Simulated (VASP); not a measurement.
All values below come from PBE GGA, VASP's PBE PAW potentials (set 64) (plane waves; VASP 6.6.1).

VASP input:

**INCAR**
```
ALGO = Normal
EDIFF = 1E-7
ENCUT = 600
GGA = PE
ISIF = 2
ISMEAR = 0
LASPH = .TRUE.
LCHARG = .FALSE.
LMAXMIX = 4
LREAL = .FALSE.
LWAVE = .FALSE.
NELM = 100
PREC = Accurate
SIGMA = 0.05
SYSTEM = BaF2
```

POSCAR:
```
BaF2
1
    0.0628301035     3.1415051749     3.1415051749
    3.2043352784     0.0000000000     3.2043352784
    3.1415051749     3.1415051749     0.0628301035
Ba F
1 2
Direct
  1.0000000000   0.0000000000   1.0000000000
  0.2500000000   0.2500000000   0.2500000000
  0.7500000000   0.7500000000   0.7500000000
```

KPOINTS:
```
Automatic
0
gamma
  8 8 8
```

POTCAR, in this order: Ba_sv F (PBE.64 set). Program: vasp_std.

Output

OSZICAR:
```
       N       E                     dE             d eps       ncg     rms          rms(c)
DAV:   1     0.171171354403E+03    0.17117E+03   -0.14231E+04  3040   0.156E+03
DAV:   2    -0.116621570155E+02   -0.18283E+03   -0.17871E+03  3912   0.305E+02
DAV:   3    -0.187901429789E+02   -0.71280E+01   -0.71198E+01  4056   0.700E+01
DAV:   4    -0.189086215642E+02   -0.11848E+00   -0.11846E+00  3960   0.771E+00
DAV:   5    -0.189125238591E+02   -0.39023E-02   -0.39023E-02  4144   0.964E-01    0.847E+00
DAV:   6    -0.171004638841E+02    0.18121E+01   -0.10128E+01  3040   0.248E+01    0.420E+00
DAV:   7    -0.170941452395E+02    0.63186E-02   -0.36608E-01  4024   0.563E+00    0.211E+00
DAV:   8    -0.171117163284E+02   -0.17571E-01   -0.60720E-02  3584   0.306E+00    0.281E-01
DAV:   9    -0.171206006590E+02   -0.88843E-02   -0.15104E-02  3880   0.907E-01    0.151E-01
DAV:  10    -0.171232829389E+02   -0.26823E-02   -0.40986E-03  3112   0.480E-01    0.451E-02
DAV:  11    -0.171232726659E+02    0.10273E-04   -0.44216E-04  4160   0.165E-01    0.216E-02
DAV:  12    -0.171232910472E+02   -0.18381E-04   -0.84042E-05  3040   0.695E-02    0.275E-03
DAV:  13    -0.171232914943E+02   -0.44705E-06   -0.17629E-06  4320   0.107E-02    0.220E-03
DAV:  14    -0.171232918625E+02   -0.36818E-06   -0.14903E-07  2792   0.348E-03    0.319E-04
DAV:  15    -0.171232919275E+02   -0.65000E-07   -0.34104E-08  2688   0.158E-03
   1 F= -.17123292E+02 E0= -.17123292E+02  d E =-.667457E-11
```

**OUTCAR**
```
------------------------ aborting loop because EDIFF is reached ----------------------------------------
  FORCE on cell =-STRESS in cart. coord.  units (eV):
  Direction    XX          YY          ZZ          XY          YZ          ZX
  --------------------------------------------------------------------------------------
  Total        0.0183676      0.0161329      0.0183676     -0.0000000     -0.0000000     -0.4834970
  in kB        0.4747818      0.4170159      0.4747818     -0.0000000     -0.0000000    -12.4978352
  external PRESSURE =       0.4555265 kB  Pullay stress =       0.0000000 kB
  volume of cell :       61.98
      direct lattice vectors                 reciprocal lattice vectors
     0.062830103  3.141505175  3.141505175    -0.162407525  0.159159375  0.162407525
     3.204335278  0.000000000  3.204335278     0.156038603 -0.159159375  0.156038603
     3.141505175  3.141505175  0.062830103     0.162407525  0.159159375 -0.162407525
 POSITION                                       TOTAL-FORCE (eV/Angst)
 -----------------------------------------------------------------------------------
      0.00000      0.00000      0.00000         0.000000     -0.000000     -0.000000
      1.60217      1.57075      1.60217        -0.000000     -0.095193     -0.000000
      4.80650      4.71226      4.80650        -0.000000      0.095193      0.000000
 -----------------------------------------------------------------------------------
    total drift:                                0.000000      0.000000      0.000000
  FREE ENERGIE OF THE ION-ELECTRON SYSTEM (eV)
  ---------------------------------------------------
  free  energy   TOTEN  =       -17.1232919275 eV

  energy  without entropy=      -17.1232919275  energy(sigma->0) =      -17.12329193
```
(Selected blocks of OUTCAR.)

The compound is BaF2 in the fluorite structure. This cell was strained or had an atom moved on purpose.
